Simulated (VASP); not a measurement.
Level of theory: PBEsol GGA, VASP's PBE PAW potentials (set 64) (plane waves; VASP 6.6.1).

VASP ran on this input.

INCAR:
```
ALGO = Normal
EDIFF = 1E-7
ENCUT = 530
GGA = PS
IBRION = 6
ISIF = 3
ISMEAR = 1
LASPH = .TRUE.
LCHARG = .FALSE.
LMAXMIX = 4
LREAL = .FALSE.
LWAVE = .FALSE.
NELM = 100
NFREE = 2
NSW = 1
POTIM = 0.015
PREC = Accurate
SIGMA = 0.1
SYSTEM = Sb
```

File KPOINTS:
```
Automatic mesh
0
Gamma
  7 7 6
```

### POSCAR
```
Sb
1
    2.1635545336    -6.0105578479     0.0000000000
    2.1635545336     6.0105578479    -0.0000000000
    0.0000000000     0.0000000000     4.5701399058
Sb
4
Direct
  0.3809968752   0.6190031248   0.5361310696
  0.6190031248   0.3809968752   0.4638689304
  0.8809968752   0.1190031248   0.9638689304
  0.1190031248   0.8809968752   0.0361310696
```

POTCAR, in this order: Sb (PBE.64 set). Program: vasp_std.

Output

**OSZICAR**
```
...
DAV:   4    -0.180356443545E+02   -0.95476E-04   -0.22960E-04  2992   0.908E-02    0.158E-02
DAV:   5    -0.180357173883E+02   -0.73034E-04   -0.23464E-05  3104   0.296E-02    0.564E-03
DAV:   6    -0.180357527309E+02   -0.35343E-04   -0.47148E-06  2890   0.120E-02    0.171E-03
DAV:   7    -0.180357636763E+02   -0.10945E-04   -0.36415E-07  2816   0.356E-03    0.433E-04
DAV:   8    -0.180357649103E+02   -0.12340E-05   -0.40916E-08  1538   0.131E-03    0.155E-04
DAV:   9    -0.180357654983E+02   -0.58799E-06   -0.88873E-09  1382   0.602E-04    0.597E-05
DAV:  10    -0.180357655951E+02   -0.96820E-07   -0.16731E-09  1364   0.294E-04
  10 F= -.18035766E+02 E0= -.18036061E+02  d E =0.885179E-03
       N       E                     dE             d eps       ncg     rms          rms(c)
DAV:   1    -0.180420442442E+02   -0.62787E-02   -0.61078E-01  2776   0.357E+00    0.391E-01
DAV:   2    -0.180382052101E+02    0.38390E-02   -0.16754E-02  2982   0.775E-01    0.232E-01
DAV:   3    -0.180357393417E+02    0.24659E-02   -0.67649E-03  3002   0.458E-01    0.307E-02
DAV:   4    -0.180357709385E+02   -0.31597E-04   -0.60170E-04  2800   0.150E-01    0.239E-02
DAV:   5    -0.180357650037E+02    0.59348E-05   -0.27462E-05  3188   0.352E-02    0.119E-02
DAV:   6    -0.180357656016E+02   -0.59794E-06   -0.58051E-06  2908   0.141E-02    0.352E-03
DAV:   7    -0.180357657467E+02   -0.14512E-06   -0.51782E-07  2914   0.447E-03    0.748E-04
DAV:   8    -0.180357657281E+02    0.18654E-07   -0.96720E-08  1544   0.209E-03
  11 F= -.18035766E+02 E0= -.18036061E+02  d E =0.885193E-03
       N       E                     dE             d eps       ncg     rms          rms(c)
DAV:   1    -0.180381874786E+02   -0.24217E-02   -0.56221E-01  3034   0.404E+00    0.387E-01
DAV:   2    -0.180335625368E+02    0.46249E-02   -0.21005E-02  3016   0.947E-01    0.220E-01
DAV:   3    -0.180300941646E+02    0.34684E-02   -0.79705E-03  3136   0.503E-01    0.386E-02
DAV:   4    -0.180301411139E+02   -0.46949E-04   -0.66100E-04  2992   0.153E-01    0.187E-02
DAV:   5    -0.180301561135E+02   -0.15000E-04   -0.59427E-05  3264   0.460E-02    0.396E-03
DAV:   6    -0.180301583324E+02   -0.22189E-05   -0.10816E-05  2824   0.184E-02    0.141E-03
DAV:   7    -0.180301590351E+02   -0.70269E-06   -0.69799E-07  3294   0.528E-03    0.592E-04
DAV:   8    -0.180301589309E+02    0.10416E-06   -0.65013E-08  1616   0.160E-03    0.324E-04
DAV:   9    -0.180301587874E+02    0.14356E-06   -0.14855E-08  1598   0.850E-04    0.637E-05
DAV:  10    -0.180301587195E+02    0.67878E-07   -0.41539E-09  1406   0.440E-04
  12 F= -.18030159E+02 E0= -.18030508E+02  d E =0.104767E-02
       N       E                     dE             d eps       ncg     rms          rms(c)
DAV:   1    -0.180601222363E+02   -0.29963E-01   -0.10344E+00  2872   0.511E+00    0.696E-01
DAV:   2    -0.180413665814E+02    0.18756E-01   -0.49605E-02  2920   0.138E+00    0.385E-01
DAV:   3    -0.180299657022E+02    0.11401E-01   -0.27786E-02  2956   0.927E-01    0.615E-02
DAV:   4    -0.180301560256E+02   -0.19032E-03   -0.19258E-03  2890   0.273E-01    0.237E-02
DAV:   5    -0.180301617101E+02   -0.56844E-05   -0.34472E-05  3298   0.409E-02    0.903E-03
DAV:   6    -0.180301585627E+02    0.31474E-05   -0.11094E-05  2680   0.194E-02    0.158E-03
DAV:   7    -0.180301586048E+02   -0.42168E-07   -0.78789E-07  3256   0.582E-03
  13 F= -.18030159E+02 E0= -.18030508E+02  d E =0.104758E-02
       N       E                     dE             d eps       ncg     rms          rms(c)
DAV:   1    -0.180443474957E+02   -0.14189E-01   -0.30460E-01  5008   0.311E+00    0.346E-01
DAV:   2    -0.180395195370E+02    0.48280E-02   -0.15389E-02  5218   0.762E-01    0.188E-01
DAV:   3    -0.180368005659E+02    0.27190E-02   -0.59785E-03  5064   0.435E-01    0.255E-02
DAV:   4    -0.180368474081E+02   -0.46842E-04   -0.52368E-04  5218   0.136E-01    0.185E-02
DAV:   5    -0.180368479176E+02   -0.50950E-06   -0.49839E-06  5468   0.184E-02    0.148E-02
DAV:   6    -0.180368481310E+02   -0.21335E-06   -0.16380E-06  4996   0.945E-03    0.406E-03
DAV:   7    -0.180368481572E+02   -0.26264E-07   -0.18543E-07  4196   0.270E-03
  14 F= -.18036848E+02 E0= -.18037189E+02  d E =0.102197E-02
       N       E                     dE             d eps       ncg     rms          rms(c)
DAV:   1    -0.180362075008E+02    0.64063E-03   -0.17455E-01  4336   0.246E+00    0.851E-02
DAV:   2    -0.180368492017E+02   -0.64170E-03   -0.69081E-03  5538   0.509E-01    0.348E-02
DAV:   3    -0.180368492061E+02   -0.44623E-08   -0.75079E-05  4868   0.658E-02    0.187E-02
DAV:   4    -0.180368481487E+02    0.10574E-05   -0.70465E-06  5468   0.182E-02    0.230E-03
DAV:   5    -0.180368481664E+02   -0.17709E-07   -0.56953E-07  4876   0.489E-03
  15 F= -.18036848E+02 E0= -.18037189E+02  d E =0.102198E-02
       N       E                     dE             d eps       ncg     rms          rms(c)
DAV:   1    -0.180362572142E+02    0.59093E-03   -0.12479E-01  2506   0.216E+00    0.666E-02
DAV:   2    -0.180367337911E+02   -0.47658E-03   -0.52222E-03  3376   0.446E-01    0.274E-02
DAV:   3    -0.180367326687E+02    0.11224E-05   -0.73796E-05  2736   0.609E-02    0.152E-02
DAV:   4    -0.180367328483E+02   -0.17967E-06   -0.61351E-06  3390   0.153E-02    0.521E-03
DAV:   5    -0.180367341311E+02   -0.12827E-05   -0.52927E-07  2764   0.461E-03    0.170E-03
DAV:   6    -0.180367349662E+02   -0.83510E-06   -0.96906E-08  1916   0.181E-03    0.375E-04
DAV:   7    -0.180367353448E+02   -0.37866E-06   -0.14322E-08  1592   0.828E-04    0.206E-04
DAV:   8    -0.180367354475E+02   -0.10270E-06   -0.23160E-09  1472   0.365E-04    0.103E-04
DAV:   9    -0.180367355871E+02   -0.13956E-06   -0.64507E-10  1400   0.188E-04    0.148E-05
DAV:  10    -0.180367356099E+02   -0.22837E-07   -0.18887E-10  1346   0.995E-05
  16 F= -.18036736E+02 E0= -.18037070E+02  d E =0.100179E-02
       N       E                     dE             d eps       ncg     rms          rms(c)
DAV:   1    -0.180361487503E+02    0.58684E-03   -0.22071E-01  2476   0.281E+00    0.114E-01
DAV:   2    -0.180367886480E+02   -0.63990E-03   -0.76635E-03  3370   0.551E-01    0.390E-02
DAV:   3    -0.180367771633E+02    0.11485E-04   -0.15081E-04  2750   0.799E-02    0.213E-02
DAV:   4    -0.180367756953E+02    0.14679E-05   -0.12564E-05  3274   0.214E-02    0.998E-03
DAV:   5    -0.180367764134E+02   -0.71808E-06   -0.15008E-06  2900   0.743E-03    0.306E-03
DAV:   6    -0.180367764016E+02    0.11826E-07   -0.20946E-07  2284   0.263E-03
  17 F= -.18036776E+02 E0= -.18037121E+02  d E =0.103322E-02
       N       E                     dE             d eps       ncg     rms          rms(c)
DAV:   1    -0.180364613575E+02    0.31506E-03   -0.12446E-01  2470   0.217E+00    0.788E-02
DAV:   2    -0.180369504540E+02   -0.48910E-03   -0.53710E-03  3352   0.449E-01    0.263E-02
DAV:   3    -0.180369473242E+02    0.31299E-05   -0.75159E-05  2780   0.621E-02    0.156E-02
DAV:   4    -0.180369457182E+02    0.16060E-05   -0.82092E-06  3334   0.168E-02    0.586E-03
DAV:   5    -0.180369456774E+02    0.40838E-07   -0.68008E-07  2920   0.530E-03
  18 F= -.18036946E+02 E0= -.18037256E+02  d E =0.930726E-03
       N       E                     dE             d eps       ncg     rms          rms(c)
DAV:   1    -0.180357412325E+02    0.12045E-02   -0.20930E-01  2470   0.280E+00    0.999E-02
DAV:   2    -0.180364676331E+02   -0.72640E-03   -0.85375E-03  3328   0.565E-01    0.349E-02
DAV:   3    -0.180364623196E+02    0.53135E-05   -0.12155E-04  2796   0.799E-02    0.202E-02
DAV:   4    -0.180364586856E+02    0.36340E-05   -0.13650E-05  3318   0.223E-02    0.715E-03
DAV:   5    -0.180364583025E+02    0.38304E-06   -0.11334E-06  3162   0.700E-03    0.272E-03
DAV:   6    -0.180364582423E+02    0.60210E-07   -0.21351E-07  2356   0.269E-03
  19 F= -.18036458E+02 E0= -.18036826E+02  d E =0.110369E-02
```

### OUTCAR
```
------------------------ aborting loop because EDIFF is reached ----------------------------------------
  FORCE on cell =-STRESS in cart. coord.  units (eV):
  Direction    XX          YY          ZZ          XY          YZ          ZX
  --------------------------------------------------------------------------------------
  Total       -0.0581922     -0.0098717     -0.1205252      0.0000000      0.0288480      0.0000000
  in kB       -0.7843926     -0.1330637     -1.6245991      0.0000000      0.3888521      0.0000000
  external PRESSURE =      -0.8473518 kB  Pullay stress =       0.0000000 kB
  volume of cell :      118.86
      direct lattice vectors                 reciprocal lattice vectors
     2.163554534 -6.010557848  0.000000000     0.231101177 -0.083186954  0.000000000
     2.163554534  6.010557848  0.000000000     0.231101177  0.083186954  0.000000000
     0.000000000  0.000000000  4.570139906     0.000000000  0.000000000  0.218811682
 POSITION                                       TOTAL-FORCE (eV/Angst)
 -----------------------------------------------------------------------------------
      2.16355      1.43055      2.43519         0.000000     -0.001585      0.091205
      2.16355     -1.43055      2.11995         0.000000      0.001672     -0.014597
      2.16355     -4.58001      4.40502         0.000000      0.001309     -0.081549
      2.16355      4.58001      0.16512         0.000000     -0.001396      0.004941
 -----------------------------------------------------------------------------------
    total drift:                                0.000000     -0.000016     -0.000011
  FREE ENERGIE OF THE ION-ELECTRON SYSTEM (eV)
  ---------------------------------------------------
  free  energy   TOTEN  =       -18.0364582423 eV

  energy  without entropy=      -18.0375619303  energy(sigma->0) =      -18.03682614

   1 f  =    4.572812 THz    28.731822 2PiTHz  152.532575 cm-1    18.911621 meV
             X         Y         Z           dx          dy          dz
      2.163555  1.430550  2.450194     0.000000   -0.000003   -0.500000
      2.163555 -1.430550  2.119946     0.000000   -0.000003   -0.500000
      2.163555 -4.580008  4.405016    -0.000000   -0.000003    0.500000
      2.163555  4.580008  0.165124    -0.000000   -0.000003    0.500000

   2 f  =    4.571263 THz    28.722090 2PiTHz  152.480909 cm-1    18.905215 meV
             X         Y         Z           dx          dy          dz
      2.163555  1.430550  2.450194    -0.000000   -0.485414   -0.119889
      2.163555 -1.430550  2.119946    -0.000000    0.485414    0.119889
      2.163555 -4.580008  4.405016     0.000000   -0.485414    0.119889
      2.163555  4.580008  0.165124     0.000000    0.485414   -0.119889

   3 f  =    4.217728 THz    26.500768 2PiTHz  140.688267 cm-1    17.443114 meV
             X         Y         Z           dx          dy          dz
      2.163555  1.430550  2.450194     0.000000   -0.499324    0.025991
      2.163555 -1.430550  2.119946     0.000000    0.499324   -0.025991
      2.163555 -4.580008  4.405016    -0.000000    0.499324    0.025991
      2.163555  4.580008  0.165124    -0.000000   -0.499324   -0.025991

   4 f  =    4.140030 THz    26.012573 2PiTHz  138.096523 cm-1    17.121779 meV
             X         Y         Z           dx          dy          dz
      2.163555  1.430550  2.450194    -0.000000   -0.119889    0.485414
      2.163555 -1.430550  2.119946    -0.000000    0.119889   -0.485414
      2.163555 -4.580008  4.405016     0.000000   -0.119889   -0.485414
      2.163555  4.580008  0.165124     0.000000    0.119889    0.485414

   5 f  =    4.019564 THz    25.255663 2PiTHz  134.078212 cm-1    16.623572 meV
             X         Y         Z           dx          dy          dz
      2.163555  1.430550  2.450194     0.500000   -0.000000    0.000000
      2.163555 -1.430550  2.119946     0.500000    0.000000   -0.000000
      2.163555 -4.580008  4.405016    -0.500000   -0.000000   -0.000000
      2.163555  4.580008  0.165124    -0.500000    0.000000    0.000000

   6 f  =    3.460496 THz    21.742939 2PiTHz  115.429729 cm-1    14.311456 meV
             X         Y         Z           dx          dy          dz
      2.163555  1.430550  2.450194    -0.500000   -0.000000    0.000000
      2.163555 -1.430550  2.119946     0.500000   -0.000000   -0.000000
      2.163555 -4.580008  4.405016     0.500000   -0.000000   -0.000000
      2.163555  4.580008  0.165124    -0.500000    0.000000    0.000000

   7 f  =    1.598907 THz    10.046230 2PiTHz   53.333803 cm-1     6.612546 meV
             X         Y         Z           dx          dy          dz
      2.163555  1.430550  2.450194     0.000000   -0.025991   -0.499324
      2.163555 -1.430550  2.119946    -0.000000    0.025991    0.499324
      2.163555 -4.580008  4.405016     0.000000    0.025991   -0.499324
      2.163555  4.580008  0.165124    -0.000000   -0.025991    0.499324

   8 f  =    1.515591 THz     9.522739 2PiTHz   50.554674 cm-1     6.267978 meV
             X         Y         Z           dx          dy          dz
      2.163555  1.430550  2.450194     0.500000   -0.000000    0.000000
      2.163555 -1.430550  2.119946    -0.500000   -0.000000   -0.000000
      2.163555 -4.580008  4.405016     0.500000   -0.000000    0.000000
      2.163555  4.580008  0.165124    -0.500000    0.000000   -0.000000

   9 f  =    0.001972 THz     0.012388 2PiTHz    0.065766 cm-1     0.008154 meV
             X         Y         Z           dx          dy          dz
      2.163555  1.430550  2.450194    -0.000000   -0.000832   -0.499999
      2.163555 -1.430550  2.119946    -0.000000   -0.000832   -0.499999
      2.163555 -4.580008  4.405016    -0.000000    0.000832   -0.499999
      2.163555  4.580008  0.165124    -0.000000    0.000832   -0.499999

  10 f/i=    0.000000 THz     0.000000 2PiTHz    0.000002 cm-1     0.000000 meV
             X         Y         Z           dx          dy          dz
      2.163555  1.430550  2.450194     0.500000    0.000001   -0.000000
      2.163555 -1.430550  2.119946     0.500000    0.000001   -0.000000
      2.163555 -4.580008  4.405016     0.500000    0.000001    0.000000
      2.163555  4.580008  0.165124     0.500000    0.000001    0.000000

  11 f/i=    0.000028 THz     0.000173 2PiTHz    0.000919 cm-1     0.000114 meV
             X         Y         Z           dx          dy          dz
      2.163555  1.430550  2.450194     0.000001   -0.500000    0.000003
      2.163555 -1.430550  2.119946     0.000001   -0.500000    0.000003
      2.163555 -4.580008  4.405016     0.000001   -0.500000   -0.000003
      2.163555  4.580008  0.165124     0.000001   -0.500000   -0.000003

  12 f/i=    1.184787 THz     7.444234 2PiTHz   39.520228 cm-1     4.899882 meV
             X         Y         Z           dx          dy          dz
      2.163555  1.430550  2.450194     0.000000    0.499999   -0.000832
      2.163555 -1.430550  2.119946     0.000000    0.499999   -0.000832
      2.163555 -4.580008  4.405016     0.000000   -0.499999   -0.000832
      2.163555  4.580008  0.165124     0.000000   -0.499999   -0.000832

...
```
(Selected blocks of OUTCAR. The stress, forces and energy are those of the last finite-difference step, with one atom displaced by 0.015 Å, not of the relaxed structure.)

The structure was generated: Sb was put into the black-P type (Cmce), which need not be its known phase. It was relaxed first, which changed the volume by -20 %. Mode 12, an optical mode, is imaginary (39.5 cm-1), so at these settings the relaxed structure is a saddle point held by its symmetry, not a minimum.
